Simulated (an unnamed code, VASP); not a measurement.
## NbSi2As4 (NbSi2As4 monolayer) in two plane-wave programs

Aim: how closely do two programs agree when they are given the same cell, functional and k mesh? The structure shown is the start of the unnamed-code relaxation below; VASP solves that cell, so the two are compared at the walk's first step.

Method: plane waves, with VASP 6.6.1 beside it; PBE with D3(BJ), in the unnamed code.

## 1. Starting point

The cell holds 7 atoms: 4 As, 2 Si and 1 Nb. Its edges and angles: a = 3.630 Å, b = 3.630 Å, c = 49.414 Å, α = 90.0°, β = 90.0°, γ = 120.0°. Vacuum lies along c.

## 2. The unnamed code: relaxation, PBE with D3(BJ)

The unnamed code runs on its default PAW (the set named soft_2) files.

The two programs are compared at the cell with which this relaxation starts, whose forces are those of its first step.

input.yaml reads:

```yaml
crystal:
  lattice:
    - [3.63, 0.0, 0.0]
    - [-1.815, 3.1436722157, 0.0]
    - [0.0, 0.0, 49.414432004]
  atoms:
    - { symbol: As, position: [0.0, 0.0, 0.4067637568] }
    - { symbol: Si, position: [0.3333333333, 0.6666666667, 0.4221837686] }
    - { symbol: As, position: [0.3333333333, 0.6666666667, 0.467312285] }
    - { symbol: Nb, position: [0.0, 0.0, 0.5], spin: 1.0 }
    - { symbol: As, position: [0.3333333333, 0.6666666667, 0.532687715] }
    - { symbol: Si, position: [0.3333333333, 0.6666666667, 0.5778162314] }
    - { symbol: As, position: [0.0, 0.0, 0.5932362432] }
  periodic: [true, true, false]
magnetization:
  spin_polarized: true
kpoints:
  mp_grid: { grid: [12, 12, 1] }
hamiltonian:
  xc: pbe
  dispersion: d3bj
scf:
  occupations: { method: fermi_dirac, width: 0.05 }
  convergence: { dr2_threshold: 1.0e-09 }
relax:
  f_tol: 0.004
  max_steps: 90
  cell: {}
output:
  write_potential: true
  write_density: true
  volumetric_format: npy
```

Launch:

```bash
dft run input.yaml --threads 4 --pin off --max-ram 6144MiB --backend cpu --events-out ev --progress --plain --runs-dir out
```

Numbers of over 12 decimals in the logs are rounded to 6 here.

Log:

```text
Warning: relax.cell: scf.convergence.dr2_threshold = 1e-9 eV is looser than the 1.89602010633e-10 eV advised for a relaxation that steers and ends on the stress (1e-10 eV for each atom of the cell: 7, times the square of relax.cell.stress_2d_tol = 0.05 N/m over 19.2 Å (the atoms' height at the walk's start and 5 Å past either face), 2.602e-2 GPa, over a crystal's default 0.05). What an SCF threshold leaves in a stress goes as its square root, and in the free energy as the threshold itself, and one threshold admits the most on a small cell: [figures from the program's tests cut] Set scf.convergence.dr2_threshold to 1.89602010633e-10 eV or tighter. [rest of the remark cut]
Engine: dft, x86_64-unknown-linux-gnu
Pseudopotentials: kind: paw
Pseudopotential: As, paw, valence charge 15, recommended cutoff 420 eV (normal), As.paw
Pseudopotential: Si, paw, valence charge 4, recommended cutoff 420 eV (normal), Si.paw
Pseudopotential: Nb, paw, valence charge 13, recommended cutoff 420 eV (normal), Nb.paw
Functional definition: PBE
  parameter kappa = 0.804
  parameter beta = 0.066725
  exchange = pbe_x(kappa = kappa, mu = beta*pi^2/3)
  correlation = pbe_c(beta = beta)
Crystal: 7 atoms, lattice volume = 563.894 Å³
Basis set: ecut = 420 eV, 10905 PW (Γ), exchange–correlation on 50×50×720 points (8 copies of the dense FFT grid, shifted against one another)
Bands: 50, of which v1, the nominal top of the filled ones, is band 41 counted from 1 (40 counted from 0)
Symmetry: 12 space group operations
Space group: P-6m2 (ITA 187), of the structure as read, at distance tolerance 8.3e-5 Å
Magnetic group: BNS 187.209 (UNI 1439), of the structure as read, at distance tolerance 8.3e-5 Å
k-points: 19 of 144 (time reversal used)
Non-local potential: As, projectors of the file, l = 0: 2, l = 1: 2, l = 2: 3, l = 3: 1
Non-local potential: Si, projectors of the file, l = 0: 2, l = 1: 2, l = 2: 2
Non-local potential: Nb, projectors of the file, l = 0: 3, l = 1: 2, l = 2: 2, l = 3: 1
PAW form: soft (Blöchl's): semilocal exchange-correlation on the pseudo side does not see the compensation charge
PAW one-centre angular grid: As, 590 points (default); XC on 64 Gauss nodes
PAW one-centre angular grid: Si, 110 points (default); XC on 64 Gauss nodes
PAW one-centre angular grid: Nb, 590 points (default); XC on 64 Gauss nodes
Initial density: superposition of atomic densities (neutral atoms: chi_scale 0, normalization atom)
Starting moments: Σ|m| = 1 μB on 1 of 7 sites
Initial wavefunctions: pseudopotential atomic-orbital guess
Functional: x = pbe(κ = 0.804, μ = 0.219515), c = pbe(β = 0.066725)
SCF iter   1: F=—  HF=-25251.725225 eV  |F-HF|=—  |Δ(HF+E_count)|=         —  Δρ=1.35e-2 (↑1.35e-2 ↓1.20e-2)  dr2=5.32e0  dr2_m=2.75e-2  M=0.658 μB ∫|m|=0.805 μB  β_m=0.30  ethr=3.10e-3  ⟨swp⟩=14.4  Hψ=11103  notcnv=0  defer=5
Mixer restart at iter 1: flushing history
preconditioner: auto → LDOS  [metal: Δε(μ)=0.069 eV  Ē_g=8.740 eV  σ=0.050 eV  W_gap=0.33  n_scr=30 (ndim 8)  ℏωp=9.0 eV  f_vac=0.730  D(μ)=1.91/eV (n_scr^D=12)]
spin=Collinear: LDOS preconditioning applied to the charge; magnetization (m = ρ↑ − ρ↓) channel mixes plain (no charge-response kernel on spin).
SCF iter   2: F=—  HF=-25250.948795 eV  |F-HF|=—  |Δ(HF+E_count)|=   7.76e-1  Δρ=8.65e-3 (↑8.65e-3 ↓7.83e-3)  dr2=1.74e0  dr2_m=1.35e-2  M=0.658 μB ∫|m|=0.781 μB  β_m=0.51  ethr=3.10e-3  ⟨swp⟩=3.5  Hψ=3176  notcnv=0  defer=91
SCF iter   3: F=—  HF=-25250.748506 eV  |F-HF|=—  |Δ(HF+E_count)|=   2.00e-1  Δρ=2.15e-3 (↑2.06e-3 ↓2.15e-3)  dr2=5.23e-2  dr2_m=2.25e-3  M=0.610 μB ∫|m|=0.700 μB  β_m=0.63  ethr=2.15e-3  ⟨swp⟩=3.4  Hψ=3672  notcnv=0  defer=91
SCF iter   4: F=—  HF=-25250.768749 eV  |F-HF|=—  |Δ(HF+E_count)|=         —  Δρ=1.58e-3 (↑1.58e-3 ↓1.18e-3)  dr2=1.35e-2  dr2_m=8.49e-3  M=0.420 μB ∫|m|=0.483 μB  β_m=0.63  ethr=6.46e-5  ⟨swp⟩=3.5  Hψ=4835  notcnv=0  defer=91
SCF iter   5: F=—  HF=-25250.768710 eV  |F-HF|=—  |Δ(HF+E_count)|=   3.86e-5  Δρ=8.61e-4 (↑8.61e-4 ↓8.43e-4)  dr2=1.16e-3  dr2_m=3.66e-3  M=0.350 μB ∫|m|=0.397 μB  β_m=0.82  ethr=1.66e-5  ⟨swp⟩=3.5  Hψ=3971  notcnv=0  defer=91
SCF iter   6: F=—  HF=-25250.771483 eV  |F-HF|=—  |Δ(HF+E_count)|=   2.77e-3  Δρ=5.79e-4 (↑5.36e-4 ↓5.79e-4)  dr2=1.70e-3  dr2_m=1.53e-3  M=0.261 μB ∫|m|=0.292 μB  β_m=0.90  ethr=1.43e-6  ⟨swp⟩=3.3  Hψ=4357  notcnv=0  defer=91
[...]
the starting moments were not kept: the SCF closed with an absolute magnetisation of 4.8e-5 μB, where they sum to 1 μB in size (1 site). That is at most 0.1 of that sum. Measured as dr2_m measures the in/out step, that magnetisation stands 3.3e-10 eV from none, at or under the dr2_threshold of 1.0e-9 eV: it is no larger than a step whose dr2_m would equal this threshold.
SCF 7 converged in 4 iterations: F = -25252.130088 eV  dr2 = 3.92e-10
relax step   7: F+E_penalty+E_count = -25252.13008809 eV  Δ(F+E_penalty+E_count) = +5.799e-5 eV  max|allowed force component| = 2.772e-4 eV/Å  Δτ_max = 0.0000 Å  P = -0.004 N/m  Ω = 562.303 Å³  fix = [c, alpha, beta]  reactions: c -0.000 N/m  stress off target by 3.52e-3 N/m on what of the cell is left free  SCF on the basis re-selected at this cell (its energy is not comparable with the rows above)  (4 SCF iters)
basis re-selected at this cell: Δ(F+E_penalty+E_count) = +5.799e-5 eV, ΔP = -0.002 N/m vs the last step (what re-selecting the basis moved, of the pressure what is left beyond the Pulay correction that the steps carried, after the strain that the cell walked since its last selection, with what the two solves' SCF thresholds leave and, on support functions, any second-order correction that the steps lacked; it is no m [...]
WARN: The input density's exchange-correlation potential varies sharply where the density is thin. Do not read a vacuum level from v_tot or v_xc, or from such a field of the output density. On a cell that repeats whose density bears no net charge and no dipole along the vacuum's axis use v_es (v_loc + v_h of the components); under efield.dipole_correction with no amplitude use v_es + v_field, which holds any external [...]
SCF converged after 4 iterations
Magnetization: -0.0000 μB (40.5000 up, 40.5000 down)
Absolute magnetization: 0.0000 μB (∫|ρ↑−ρ↓|, with the PAW one-centre terms)
Spin contamination: 0.0000 ħ² per cell (⟨S²⟩ above its minimum at these occupations)
Per-site moments (μB) at R_I (Å): [(-2.569502856135976e-7, 0.975826), (-6.859351429251302e-7, 0.965708), (3.8441111644816467e-7, 0.965708), (-2.479697336896667e-5, 1.074315), (3.8441111684448095e-7, 0.965708), (-6.85935143092174e-7, 0.965708), (-2.5695028535432633e-7, 0.975826)]
Free energy (F): -25252.130088 eV
Harris-Foulkes:  -25252.130088 eV  (|F-HF|=1.25e-9)
Internal energy: -25252.104610 eV  (E = F + TS)
E sigma→0 (E₀):  -25252.117349 eV
Entropy (-TS):   -0.025478 eV (-3.640 meV/atom)
Fermi energy:    -4.994934 eV
--- Per-component energies (eV) ---
  E_band       = -2262.959618
  E_kinetic    = 889.542262
  E_local      = -446551.062626  (includes V_loc(G=0)·N_el)
  E_nonlocal   = -2510.805973
  E_hartree    = 222859.288490
  E_xc         = -603.688865
  E_vxc        = -624.676779  (∫ρ·V_xc dr)
  E_paw        = -11439.857208  (= ΣΔE_a)
  E_vpaw       = 815.472552  (= ΣTr[D̂ρ^β])
  E_aug_tail   = 0.000051  (compensation charges beyond the density's cutoff)
  E_ewald      = 212107.004720
  E_disp       = -2.525460  (pairwise vdW)
  E_smearing   = -0.025478  (= −TS)
  E_closure    = -0.000000  (closes the sum)
  Σ components = -25252.130088   (vs F -25252.130088, Δ=0.00e0)
--- Forces (eV/Å), atoms counted from 1 ---
  atom   1  As    -0.00000000     0.00000000     0.00010761
  atom   2  Si     0.00000000    -0.00000000    -0.00015573
  atom   3  As     0.00000000     0.00000000     0.00027716
  atom   4  Nb     0.00000000     0.00000000    -0.00000000
  atom   5  As     0.00000000     0.00000000    -0.00027716
  atom   6  Si     0.00000000    -0.00000000     0.00015573
  atom   7  As    -0.00000000     0.00000000    -0.00010761
  max |Σ_I F_I| component: 4.88e-16 eV/Å
--- 2D stress c σ (N/m, compression-positive) ---
       -0.003522      -0.000000      -0.000000
       -0.000000      -0.003522      -0.000000
       -0.000000      -0.000000      -0.000000
  P = ½ c Tr σ = -0.0035 N/m
--- Band table (eV; the first three rows and the last of 38) ---
  k-point 0 ↑: bands = [... 37 lower, -5.5655, -5.2418, -5.2418, -4.7116, -2.5178, -2.4492, -2.0856, -2.0856, ... 5 higher]
  k-point 1 ↑: bands = [... 37 lower, -5.7450, -5.3819, -5.3795, -4.6925, -2.4109, -2.3577, -1.8927, -1.8358, ... 5 higher]
  k-point 2 ↑: bands = [... 37 lower, -6.0512, -5.7017, -5.7002, -4.8251, -2.8256, -2.7698, -1.8667, -1.8444, ... 5 higher]
  k-point 18 ↓: bands = [... 37 lower, -7.4619, -6.4228, -5.6559, -4.3546, -3.4746, -3.3216, -3.0556, -2.4291, ... 5 higher]
  the weakly bound empty levels are not read free of the cell's end (no_gap_told)
--- Relaxed structure (6 steps of the walk, 6 accepted, 1 SCFs on fresh bases) ---
  F+E_penalty+E_count = -25252.13008809 eV   max|allowed force component| = 2.772e-4 eV/Å   (the final SCF, on the basis selected at the relaxed cell)
  cell:  # Å, volume = 562.3030 Å³
    - [3.624875, 0, 0]
    - [-1.812437, 3.139234, 0]
    - [0, 0, 49.414432004]
  atoms:
    - { symbol: As, position: [9.434800694997334e-18, -5.363475940910595e-17, 0.398933] }
    - { symbol: Si, position: [0.333333, 0.666667, 0.421252] }
    - { symbol: As, position: [0.333333, 0.666667, 0.468629] }
    - { symbol: Nb, position: [1.057355261855499e-17, -5.1357255561990634e-17, 0.500000] }
    - { symbol: As, position: [0.333333, 0.666667, 0.531371] }
    - { symbol: Si, position: [0.333333, 0.666667, 0.578748] }
    - { symbol: As, position: [1.1712304542112662e-17, -4.907975171487529e-17, 0.601067] }
```

The job ended after 3.9 min (4 threads of Intel Xeon Platinum 8259CL at 2.50GHz (Skylake/Cascade Lake), shared host; peak memory 1.6 GiB).

(Continued in part 2 of 2.)

[Lines on the potential files, build, host, timing and source positions are cut from VASP's logs without a mark.]

[Logs are printed without paths, hosts, clocks, repeated set-up lines and the standing remarks that a program may print on its own settings, such as how far it seeks lower states.]

[Hosts, paths, dates, database ids (printed as entryN), source tags and the programs' standing remarks are cut or masked in the printed files.]

[VASP runs that did not converge can be left out without a line of their own.]
